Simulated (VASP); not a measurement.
VASP runs on Si$_{2}$Mo (space group I4/mmm) share one base input (PBE GGA, plane waves, VASP's PBE PAW potentials (set 64)) and change the settings named in each case.

**KPOINTS**
```
Automatic mesh
0
Gamma
17 17 17
0 0 0
```

File POSCAR:
```
Si2Mo
1
   -1.6335320000     1.6335320000     3.9846940000
    1.6335320000    -1.6335320000     3.9846940000
    1.6335320000     1.6335320000    -3.9846940000
Si Mo
2 1
Direct
  0.6645700000   0.6645700000   0.0000000000
  0.3354300000   0.3354300000   0.0000000000
  0.0000000000   0.0000000000   0.0000000000
```

INCAR:
```
ALGO  =  Normal
EDIFF  =  1E-6
ENCUT  =  300
GGA  =  PE
ISIF  =  2
ISMEAR  =  0
LASPH  =  .TRUE.
LCHARG  =  .FALSE.
LMAXMIX  =  4
LREAL  =  .FALSE.
LWAVE  =  .FALSE.
NELM  =  100
PREC  =  Accurate
SIGMA  =  0.2
SYSTEM  =  Si2Mo
```

POTCAR, in this order: Si Mo_sv (PBE.64 set). Program: vasp_std.

| change | E(σ→0) (eV/atom) | pressure (GPa) | largest force (eV/Å) | −TS (eV) |
|---|---|---|---|---|
| base run | -7.7341 | -8.16 | 0.044 | -0.0054 |
| EDIFF = 1E-09, ENCUT = 420, KPOINTS 23×23×23 Γ-centred mesh | -7.7384 | ? | ? | ? |
| ENCUT = 180, ISMEAR = 1, SIGMA = 0.5, KPOINTS 3×3×3 Γ-centred mesh shifted by (0.5, 0.5, 0.5) | -7.5011 | -69.94 | 0.122 | 0.0260 |
| ISMEAR = 1, SIGMA = 0.136, KPOINTS 4×4×4 Γ-centred mesh | -7.7212 | -7.64 | 0.143 | -0.0013 |
| EDIFF = 1E-04, ENCUT = 150, KPOINTS 2×2×2 Γ-centred mesh | -6.3132 | -206.03 | 0.016 | -0.0173 |

Task: What belongs in the gaps?

Result: 
- EDIFF = 1E-09, ENCUT = 420, KPOINTS 23×23×23 Γ-centred mesh, pressure (GPa): -8.12
- EDIFF = 1E-09, ENCUT = 420, KPOINTS 23×23×23 Γ-centred mesh, largest force (eV/Å): 0.046
- EDIFF = 1E-09, ENCUT = 420, KPOINTS 23×23×23 Γ-centred mesh, −TS (eV): -0.0055

Energies of different potentials or functionals have different zeros.  The pressures at 180 and 150 eV are mostly Pulay error from too small a basis, not real stress; at 300 eV little of it is left.

Left out are runs that ran out of time, are held back, or changed the cell or the kind of run, fixed moments of cells without a moment, rows past the twelfth, gaps on odd meshes, pressures of charged cells and columns that move by less than the noise.

The structure comes from a computed database's Si2Mo entry; how it stands against other phases isn't given here. The cell was not relaxed at this level, its lattice was scaled by up to 2.5 %.
